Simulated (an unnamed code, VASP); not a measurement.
# SnSe2 in two plane-wave programs, part 2 of 2

Aim: how closely do two programs agree when they are given the same cell, functional and k mesh? Of the first pair: The structure shown is the start of the unnamed-code relaxation below; VASP solves that cell, so the two are compared at the walk's first step.

VASP 6.6.1 and the unnamed code.

So far: Starting point; the unnamed code: relaxation, r2SCAN with D3(BJ); VASP: single point, r2SCAN with D3(BJ), start cell, pair 1.

## Step 3: VASP: single point, r2SCAN with D3(BJ), start cell, pair 1 (continued)

Level of this step: r2SCAN with D3(BJ); plane waves and PAW (Se, Sn_d) (VASP).

Numbers of over 12 decimals in the logs are rounded to 6 here.

From OUTCAR (step 3):

```text
ion  position               nearest neighbor table
   1  0.333  0.667  0.000-   3 2.73   3 2.73   3 2.73
   2  0.667  0.333  0.518-   3 2.73   3 2.73   3 2.73
   3  0.000  0.000  0.259-   1 2.73   1 2.73   2 2.73   2 2.73   1 2.73   2 2.73

  LATTYP: Found a hexagonal cell.
 ALAT       =     3.8500000000
 C/A-ratio  =     1.5948051948

 Subroutine GETGRP returns: Found 12 space group operations
 (whereof  6 operations were pure point group operations)

The static configuration has the point symmetry C_3v.
 The point group associated with its full space group is D_3d.

 Found     35 irreducible k-points:

   k-points           NKPTS =     35   k-points in BZ     NKDIM =     35   number of bands    NBANDS=     19

   dimension x,y,z NGX =    28 NGY =   28 NGZ =   42
   dimension x,y,z NGXF=    56 NGYF=   56 NGZF=   84

   ENCUT  =  440.0 eV  32.34 Ry    5.69 a.u.   6.58  6.58 10.50*2*pi/ulx,y,z

   NELECT =      26.0000    total number of electrons

 k-points in reciprocal lattice and weights: Automatic mesh
   0.00000000  0.00000000  0.00000000       0.004
   0.12500000  0.00000000  0.00000000       0.023
   0.25000000  0.00000000  0.00000000       0.023
   0.37500000  0.00000000  0.00000000       0.023
   0.50000000  0.00000000  0.00000000       0.012
   0.12500000  0.12500000  0.00000000       0.023
   0.25000000  0.12500000  0.00000000       0.047
   0.37500000  0.12500000  0.00000000       0.047
   0.25000000  0.25000000  0.00000000       0.023
[...]
0.25000000  0.25000000  0.50000000       0.023
   0.37500000  0.25000000  0.50000000       0.023

 average (electrostatic) potential at core
       1 -58.0166       2 -58.0166       3-108.5976

 E-fermi :   4.1850

 k-point     1 :       0.0000    0.0000    0.0000
  band No.  band energies     occupation
    ...
      9       3.0876      2.00000
     10       3.0876      2.00000
     11       3.3179      2.00000
     12       3.3179      2.00000
     13       3.6490      2.00000
     14       4.9586      0.00000
     15       7.2188      0.00000
     16       8.6882      0.00000
     17       8.6882      0.00000
     18      12.4623      0.00000
    ...

 k-point     2 :       0.1250    0.0000    0.0000
  band No.  band energies     occupation
    ...
      9       1.6850      2.00000
     10       2.5197      2.00000
     11       2.5941      2.00000
     12       3.5734      2.00000
     13       3.7118      2.00000
     14       5.9147      0.00000
     15       7.8229      0.00000
     16       8.4903      0.00000
     17       8.9408      0.00000
     18      11.8946      0.00000
    ...

 k-point     3 :       0.2500    0.0000    0.0000
  band No.  band energies     occupation
    ...
      9       0.1995      2.00000
     10       1.3849      2.00000
     11       1.8239      2.00000
     12       3.4639      2.00000
     13       3.5826      2.00000
     14       5.8650      0.00000
     15       8.0203      0.00000
     16       9.2916      0.00000
     17       9.6638      0.00000
     18      10.6650      0.00000
    ...

 Edisp (eV)   -0.49820

  Total      -0.61171    -0.61171    -0.60344     0.00000     0.00000     0.00000
  in kB     -12.43462   -12.43463   -12.26654     0.00000     0.00000     0.00000
  external pressure =      -12.38 kB  Pullay stress =        0.00 kB

  energy-cutoff  :      440.00
  volume of cell :       78.82
      direct lattice vectors                 reciprocal lattice vectors
     3.850000000  0.000000000  0.000000000     0.259740260  0.149961100  0.000000000
    -1.925000000  3.334198000  0.000000000     0.000000000  0.299922200  0.000000000
     0.000000000  0.000000000  6.140000000     0.000000000  0.000000000  0.162866450

 POSITION                                       TOTAL-FORCE (eV/Angst)
 -----------------------------------------------------------------------------------
      0.00000      2.22280      0.00000         0.000000      0.000000      0.253533
      1.92500      1.11140      3.18000        -0.000000     -0.000000     -0.253533
      0.00000      0.00000      1.59000        -0.000000      0.000000      0.000000
 -----------------------------------------------------------------------------------
    total drift:                                0.000000     -0.000000     -0.000519

  FREE ENERGIE OF THE ION-ELECTRON SYSTEM (eV)
  ---------------------------------------------------
  free  energy   TOTEN  =       -55.1106406398 eV

  energy  without entropy=      -55.1106406398  energy(sigma->0) =      -55.11064064

 total charge
# of ion       s       p       d       tot
------------------------------------------
    1        1.482   2.347   0.027   3.856
    2        1.482   2.347   0.027   3.856
    3        1.024   1.027  10.095  12.145
--------------------------------------------------
tot          3.988   5.721  10.148  19.858

[... 3 further parts left out ...]
```

The run ends at a pressure of -1.24 GPa, with forces up to 0.25 eV/Å.

## Step 4: Side by side

Known differences besides the potentials themselves: VASP keeps PBE cores, the unnamed code makes them for the functional; fixed occupations in the unnamed code, narrow Gaussian smearing in VASP; the data sets hold 46 valence electrons in the unnamed code (on its default PAW (the set named soft_2) files) and 26 in VASP; the cutoff is 500 eV in the unnamed code and 440 eV in VASP. Total energies have different zeros and are not compared.

Forces (eV/Å; atoms numbered as in POSCAR):

```csv
atom,"unnamed code x, y, z","VASP x, y, z"
Se1,"0.000, 0.000, 0.265","0.000, 0.000, 0.254"
Se2,"0.000, 0.000, -0.265","0.000, 0.000, -0.254"
Sn3,"0.000, 0.000, 0.000","0.000, 0.000, 0.000"
```

The forces differ by 5.4 meV/Å r.m.s., which is 4.5 % of the r.m.s. force of 0.120 eV/Å (both taken over all components).

## Step 5: unnamed code: relaxation, r2SCAN with D3(BJ)

This run makes the geometry at which the two programs are then compared. The cell compared in this pair holds 79.39 Å³, against 78.82 Å³ for the pair before.

The structure compared here is the end of the unnamed-code relaxation.

This is the run of step 2 again, met here at its other cell.

## Step 6: VASP: single point, r2SCAN with D3(BJ), cell relaxed in part, pair 2

The same cell, functional and mesh now go to VASP, with its own data sets.

File INCAR:

```
SYSTEM = SnSe2
PREC = Accurate
ENCUT = 550
EDIFF = 1E-06
NELM = 120
ISMEAR = 0
SIGMA = 0.01
LREAL = .FALSE.
ALGO = Normal
METAGGA = R2SCAN
IVDW = 12
VDW_S6 = 1
VDW_S8 = 0.78981345
VDW_A1 = 0.49484001
VDW_A2 = 5.73083694
LASPH = .TRUE.
NBANDS = 19
LORBIT = 11
LWAVE = .FALSE.
LCHARG = .FALSE.
ISIF = 2
GGA_COMPAT = .FALSE.
EFERMI = MIDGAP
LMIXTAU = .TRUE.
KPAR = 2
```

File POSCAR:

```
SnSe2
1.0
    3.8500000000      0.0000000000      0.0000000000
   -1.9250000000      3.3341978046      0.0000000000
    0.0000000000      0.0000000000      6.1847708002
Se Sn
2 1
Direct
    0.3333333333      0.6666666667      0.0059043251
    0.6666666667      0.3333333333      0.5120109843
    0.0000000000      0.0000000000      0.2589576547
```

File KPOINTS:

```
Automatic mesh
0
Gamma
8 8 4
0 0 0
```

PAW data sets: Se and Sn_d (PBE family, release 64).

Command:

```sh
mpirun -np 2 vasp_std
```

The program printed:

```text
[banner, memory and clock lines left out]
running    2 mpi-ranks, on    1 nodes
[...]
[... a notice as in an earlier step ...]

 LDA part: xc-table for (None), standard interpolation
 POSCAR, INCAR and KPOINTS ok, starting setup
[...]
entering main loop
       N       E                     dE             d eps       ncg     rms          rms(c)
DAV:   1     0.166973813927E+03    0.16697E+03   -0.13107E+04  1336   0.168E+03
DAV:   2    -0.337043955959E+02   -0.20068E+03   -0.19437E+03  1392   0.399E+02
DAV:   3    -0.582279852958E+02   -0.24524E+02   -0.24132E+02  1681   0.125E+02
DAV:   4    -0.590725648432E+02   -0.84458E+00   -0.84301E+00  1575   0.238E+01
[...]
DAV:  18    -0.546256799336E+02    0.35985E-05   -0.51503E-07   905   0.777E-03    0.247E-02
DAV:  19    -0.546257282412E+02   -0.48308E-04   -0.70142E-05  1330   0.774E-02    0.122E-02
DAV:  20    -0.546257278636E+02    0.37759E-06   -0.39642E-06  1471   0.140E-02
   1 F= -.55119816E+02 E0= -.55119816E+02  d E =0.000000E+00
```

Hardware: 2 MPI ranks of Intel Xeon Platinum 8488C (Sapphire Rapids), shared host.

OUTCAR, selected parts (step 6):

```text
 Edisp (eV)   -0.49409

  Total      -0.38608    -0.38608     0.03481     0.00000     0.00000     0.00000
  in kB      -7.79128    -7.79128     0.70244     0.00000     0.00000     0.00000
  external pressure =       -4.96 kB  Pullay stress =        0.00 kB

 POSITION                                       TOTAL-FORCE (eV/Angst)
 -----------------------------------------------------------------------------------
     -0.00000      2.22280      0.03652         0.000000      0.000000     -0.014846
      1.92500      1.11140      3.16667        -0.000000     -0.000000      0.014846
      0.00000      0.00000      1.60159         0.000000      0.000000     -0.000000
 -----------------------------------------------------------------------------------
    total drift:                               -0.000000     -0.000000      0.000072

  FREE ENERGIE OF THE ION-ELECTRON SYSTEM (eV)
  ---------------------------------------------------
  free  energy   TOTEN  =       -55.1198164778 eV

  energy  without entropy=      -55.1198164778  energy(sigma->0) =      -55.11981648

[... 1 part as in an earlier step ...]

[... 2 further parts left out ...]
[key lines of the parts left out:]
E-fermi :   4.1007
```

The run ends at a pressure of -0.50 GPa, with forces up to 0.015 eV/Å.

## Step 7: Side by side

What differs besides the data sets and the points named for the pairs above, as far as they apply: the data sets hold 46 valence electrons in the unnamed code (on its default PAW (the set named soft_2) files) and 26 in VASP; the cutoff is 500 eV in the unnamed code and 550 eV in VASP; the unnamed code's pressure holds a Pulay correction, VASP's none. Total energies have different zeros and are not compared.

The two programs side by side:

```csv
quantity,unnamed code,VASP,difference
pressure (GPa),-0.54,-0.50,-0.04
gap on the k mesh (eV),1.025,1.024,+0.001
```

The largest component of a force difference here is 13 meV/Å. A gap on the mesh is an upper bound, since the band edges may lie between its points.

## Step 8: What came out

| Quantity | Value |
| --- | --- |
| r.m.s. force difference (single point, r2SCAN with D3(BJ), start cell, pair 1) | 5.4 meV/Å |
| difference in gap on the k mesh (single point, r2SCAN with D3(BJ), cell relaxed in part, pair 2) | 7.4e-4 eV |
| r.m.s. force difference (single point, r2SCAN with D3(BJ), cell relaxed in part, pair 2) | 6.1 meV/Å |

The r.m.s. force difference is 6.1 meV/Å (single point, r2SCAN with D3(BJ), cell relaxed in part, pair 2), within the 12 meV/Å picked in this series as the mark of a large difference. The data sets hold unlike numbers of valence electrons (46 in the unnamed code and 26 in VASP), so part of the differences may come from the potentials. How closely two codes agree says nothing of how well the functional describes the real material.

[Lines on the potential files, build, host, timing and source positions are cut from VASP's logs without a mark.]

[Logs are printed without paths, hosts, clocks, repeated set-up lines and the standing remarks that a program may print on its own settings, such as how far it seeks lower states.]

[Hosts, paths, dates, database ids (printed as entryN), source tags and the programs' standing remarks are cut or masked in the printed files.]

[VASP runs that did not converge can be left out without a line of their own.]
